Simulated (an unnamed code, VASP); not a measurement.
# HfSeS (1T-HfSSe, 1 layer) in two plane-wave programs, part 2 of 2

One calculation is typed for both programs; each brings its own data sets. How far apart do they land? Of the first pair: The structure shown is the start of the unnamed-code relaxation below; VASP solves that cell, so the two are compared at the walk's first step.

VASP 6.6.1 and the unnamed code.

So far: Starting point; the unnamed code: relaxation, PBE; VASP: single point, PBE, start cell, pair 1.

### Step 3. VASP: single point, PBE, start cell, pair 1 (continued)

Level of this step: PBE; plane waves and PAW (Se, Hf_pv, S) (VASP).

Numbers of over 12 decimals in the logs are rounded to 6 here.

OUTCAR, selected parts (step 3):

```text
ion  position               nearest neighbor table
   1  0.667  0.333  0.408-   2 2.80   2 2.80   2 2.80
   2  0.000  0.000  0.507-   3 2.65   3 2.65   3 2.65   1 2.80   1 2.80   1 2.80
   3  0.333  0.667  0.592-   2 2.65   2 2.65   2 2.65

  LATTYP: Found a hexagonal cell.
 ALAT       =     3.7000000000
 C/A-ratio  =     4.9627356757

 Subroutine GETGRP returns: Found  6 space group operations
 (whereof  6 operations were pure point group operations)

The static configuration has the point symmetry C_3v.

 Found     19 irreducible k-points:

   k-points           NKPTS =     19   k-points in BZ     NKDIM =     19   number of bands    NBANDS=     17

   dimension x,y,z NGX =    24 NGY =   24 NGZ =  120
   dimension x,y,z NGXF=    48 NGYF=   48 NGZF=  240

   ENCUT  =  400.0 eV  29.40 Ry    5.42 a.u.   6.03  6.03 29.94*2*pi/ulx,y,z

   NELECT =      22.0000    total number of electrons

 k-points in reciprocal lattice and weights: Automatic mesh
   0.00000000  0.00000000  0.00000000       0.007
   0.08333333  0.00000000  0.00000000       0.042
   0.16666667  0.00000000  0.00000000       0.042
   0.25000000  0.00000000  0.00000000       0.042
   0.33333333  0.00000000  0.00000000       0.042
   0.41666667  0.00000000  0.00000000       0.042
   0.50000000  0.00000000  0.00000000       0.021
   0.08333333  0.08333333  0.00000000       0.042
   0.16666667  0.08333333  0.00000000       0.083
[...]
0.33333333  0.25000000  0.00000000       0.083
   0.33333333  0.33333333  0.00000000       0.014

 dipolmoment           0.000000      0.000000      0.007853 electrons x Angstroem

 average (electrostatic) potential at core
       1 -60.1356       2 -46.0937       3 -93.7110

 E-fermi :  -2.4465

 k-point     1 :       0.0000    0.0000    0.0000
  band No.  band energies     occupation
    ...
      7      -4.9690      2.00000
      8      -4.9690      2.00000
      9      -4.1914      2.00000
     10      -2.5997      1.91067
     11      -2.5997      1.91067
     12      -1.1002      0.00000
     13      -1.1002      0.00000
     14      -1.0228      0.00000
     15       1.3778      0.00000
     16       1.6634      0.00000
    ...

 k-point     2 :       0.0833    0.0000    0.0000
  band No.  band energies     occupation
    ...
      7      -5.2369      2.00000
      8      -4.9505      2.00000
      9      -4.0159      2.00000
     10      -3.1494      2.00000
     11      -2.7913      1.99798
     12      -1.1642      0.00000
     13      -0.8828      0.00000
     14      -0.7983      0.00000
     15       1.3489      0.00000
     16       1.6563      0.00000
    ...

 k-point     3 :       0.1667    0.0000    0.0000
  band No.  band energies     occupation
    ...
      7      -5.6666      2.00000
      8      -4.9169      2.00000
      9      -4.2424      2.00000
     10      -3.7723      2.00000
     11      -3.1339      2.00000
     12      -1.4109      0.00000
     13      -0.4665      0.00000
     14      -0.4615      0.00000
     15       1.1067      0.00000
     16       1.6845      0.00000
    ...

  Total       -2.3334958     -2.3334958     -5.8652123      0.0000000      0.0000000     -0.0000000
  in kB      -17.1735729    -17.1735730    -43.1655593      0.0000000      0.0000000     -0.0000000
  external PRESSURE =     -25.8375684 kB  Pullay stress =       0.0000000 kB

  energy-cutoff  :      400.00
  volume of cell :      217.70
      direct lattice vectors                 reciprocal lattice vectors
     3.700000000  0.000000000  0.000000000     0.270270270  0.156040613  0.000000000
    -1.850000000  3.204294000  0.000000000     0.000000000  0.312081226  0.000000000
     0.000000000  0.000000000 18.362122000     0.000000000  0.000000000  0.054459937

 POSITION                                       TOTAL-FORCE (eV/Angst)
 -----------------------------------------------------------------------------------
      1.85000      1.06810      7.50000         0.000000     -0.000000      1.760648
      0.00000      0.00000      9.30241        -0.000000      0.000000     -0.048943
     -0.00000      2.13620     10.86212        -0.000000      0.000000     -1.711705
 -----------------------------------------------------------------------------------
    total drift:                               -0.000000     -0.000000      0.000405

  FREE ENERGIE OF THE ION-ELECTRON SYSTEM (eV)
  ---------------------------------------------------
  free  energy   TOTEN  =       -21.6389904862 eV

  energy  without entropy=      -21.6383406700  energy(sigma->0) =      -21.63866558

 vacuum level on the upper side and lower side of the slab         3.048         2.928

 total charge
# of ion       s       p       d       tot
------------------------------------------
    1        1.469   2.331   0.025   3.825
    2        0.292   6.409   1.313   8.013
    3        1.346   2.362   0.000   3.707
--------------------------------------------------
tot          3.106  11.102   1.337  15.545

[... 3 further parts left out ...]
```

### Step 4. Differences

Known differences besides the potentials themselves: the data sets hold 48 valence electrons in the unnamed code (on its default PAW (the set named soft_2) files) and 22 in VASP; the cutoff is 420 eV in the unnamed code and 400 eV in VASP. Total energies have different zeros and are not compared.

Forces (eV/Å; atoms numbered as in POSCAR):

| atom | unnamed code x, y, z | VASP x, y, z |
| --- | --- | --- |
| Se1 | 0.000, 0.000, 1.717 | 0.000, 0.000, 1.761 |
| Hf2 | 0.000, 0.000, -0.063 | 0.000, 0.000, -0.049 |
| S3 | 0.000, 0.000, -1.654 | 0.000, 0.000, -1.712 |

The forces differ by 25 meV/Å r.m.s., which is 3.0 % of the r.m.s. force of 0.819 eV/Å (both taken over all components). Where the cell holds vacuum, a pressure given here is an average over it and none of the material.

### Step 5. The unnamed code: relaxation, PBE

This run makes the geometry at which the two programs are then compared.

The structure compared here is the end of the unnamed-code relaxation.

This is the run of step 2 again, met here at its other cell.

### Step 6. VASP: single point, PBE, cell relaxed in part, pair 2

The same cell, functional, mesh and smearing now go to VASP, with its own data sets.

INCAR

```
SYSTEM = HfSeS
PREC = Accurate
ENCUT = 500
EDIFF = 1E-06
NELM = 120
ISMEAR = -1
SIGMA = 0.05
LREAL = .FALSE.
ALGO = Normal
GGA = PE
NBANDS = 17
LASPH = .TRUE.
LORBIT = 11
LWAVE = .FALSE.
LCHARG = .FALSE.
ISIF = 2
LDIPOL = .TRUE.
IDIPOL = 3
DIPOL = 0.5 0.5 0.502
LVHAR = .TRUE.
GGA_COMPAT = .FALSE.
EFERMI = MIDGAP
NELMDL = -8
```

POSCAR

```
HfSeS
1.0
    3.7109893940      0.0000000000      0.0000000000
   -1.8554946970      3.2138110884      0.0000000000
    0.0000000000      0.0000000000     18.3621215752
Se Hf S
1 1 1
Direct
    0.6666666667      0.3333333333      0.4178634550
    0.0000000000      0.0000000000      0.5064991337
    0.3333333333      0.6666666667      0.5822462309
```

KPOINTS

```
Automatic mesh
0
Gamma
12 12 1
0 0 0
```

The projector-augmented-wave data sets are Se, Hf_pv and S (PBE family, release 64).

Launch:

```sh
> mpirun -np 1 vasp_std
```

The program printed:

```text
[... set-up lines as in an earlier step ...]
 entering main loop
       N       E                     dE             d eps       ncg     rms          rms(c)
DAV:   1     0.100649936007E+03    0.10065E+03   -0.96227E+03   790   0.947E+02
DAV:   2    -0.130490369664E+02   -0.11370E+03   -0.11050E+03   887   0.176E+02
DAV:   3    -0.234673161424E+02   -0.10418E+02   -0.10381E+02   912   0.520E+01
DAV:   4    -0.236288577940E+02   -0.16154E+00   -0.16122E+00   915   0.757E+00
[...]
DAV:  25    -0.219483249595E+02   -0.15716E-05   -0.39697E-08   682   0.700E-04    0.325E-04
DAV:  26    -0.219483263281E+02   -0.13686E-05   -0.61586E-08   680   0.603E-04    0.422E-04
DAV:  27    -0.219483266151E+02   -0.28704E-06   -0.10181E-08   659   0.257E-04
   1 F= -.21948327E+02 E0= -.21948322E+02  d E =-.101395E-04
```

Parts of OUTCAR (step 6):

```text
  Total       -0.2059038     -0.2059038     -0.1737062      0.0000000      0.0000000     -0.0000000
  in kB       -1.5064059     -1.5064059     -1.2708458      0.0000000      0.0000000     -0.0000000
  external PRESSURE =      -1.4278858 kB  Pullay stress =       0.0000000 kB

 POSITION                                       TOTAL-FORCE (eV/Angst)
 -----------------------------------------------------------------------------------
      1.85549      1.07127      7.67286         0.000000      0.000000      0.047503
      0.00000      0.00000      9.30040         0.000000      0.000000      0.011748
     -0.00000      2.14254     10.69128        -0.000000     -0.000000     -0.059250
 -----------------------------------------------------------------------------------
    total drift:                               -0.000000     -0.000000     -0.000096

  FREE ENERGIE OF THE ION-ELECTRON SYSTEM (eV)
  ---------------------------------------------------
  free  energy   TOTEN  =       -21.9483266151 eV

  energy  without entropy=      -21.9483164756  energy(sigma->0) =      -21.94832155

[... 1 part as in an earlier step ...]

[... 2 further parts left out ...]
[key lines of the parts left out:]
E-fermi :  -2.4628
```

### Step 7. Differences

What differs besides the data sets and the points named for the pairs above, as far as they apply: the data sets hold 48 valence electrons in the unnamed code (on its default PAW (the set named soft_2) files) and 22 in VASP; the cutoff is 420 eV in the unnamed code and 500 eV in VASP; the unnamed code's pressure holds a Pulay correction, VASP's none. Total energies have different zeros and are not compared.

The two programs side by side:

| quantity | unnamed code | VASP | difference |
| --- | --- | --- | --- |
| pressure (GPa) | 0.00 | -0.14 | +0.14 |
| gap on the k mesh (eV) | 0.837 | 0.846 | -0.009 |

Forces (eV/Å; atoms numbered as in POSCAR):

| atom | unnamed code x, y, z | VASP x, y, z |
| --- | --- | --- |
| Se1 | 0.000, 0.000, -0.001 | 0.000, 0.000, 0.048 |
| Hf2 | 0.000, 0.000, 0.002 | 0.000, 0.000, 0.012 |
| S3 | 0.000, 0.000, -0.001 | 0.000, 0.000, -0.059 |

The forces differ by 26 meV/Å r.m.s., where the r.m.s. force is 0.001 eV/Å in the unnamed code and 0.026 eV/Å in VASP: the atoms lie near their places of rest in the unnamed code, so a percentage would say little (all taken over all components). A gap on the mesh is an upper bound, since the band edges may lie between its points; neither run holds spin-orbit coupling, which can move the band edges of a compound of Hf. Where the cell holds vacuum, a pressure given here is an average over it and none of the material.

### Step 8. What came out

```json
{
 "r.m.s. force difference (single point, PBE, start cell, pair 1)": "3.0 % of the r.m.s. force",
 "r.m.s. force difference (single point, PBE, cell relaxed in part, pair 2)": "26 meV/Å"
}
```

The r.m.s. force difference is 26 meV/Å (single point, PBE, cell relaxed in part, pair 2), beyond the 12 meV/Å picked in this series as the mark of a large difference. The data sets hold unlike numbers of valence electrons (48 in the unnamed code and 22 in VASP), so part of the differences may come from the potentials. What causes the difference of the single point, PBE, start cell, pair 1 pair stays open here. What causes the difference of the single point, PBE, cell relaxed in part, pair 2 pair stays open here. How closely two codes agree says nothing of how well the functional describes the real material.

[Lines on the potential files, build, host, timing and source positions are cut from VASP's logs without a mark.]

[Logs are printed without paths, hosts, clocks, repeated set-up lines and the standing remarks that a program may print on its own settings, such as how far it seeks lower states.]

[Hosts, paths, dates, database ids (printed as entryN), source tags and the programs' standing remarks are cut or masked in the printed files.]

[VASP runs that did not converge can be left out without a line of their own.]
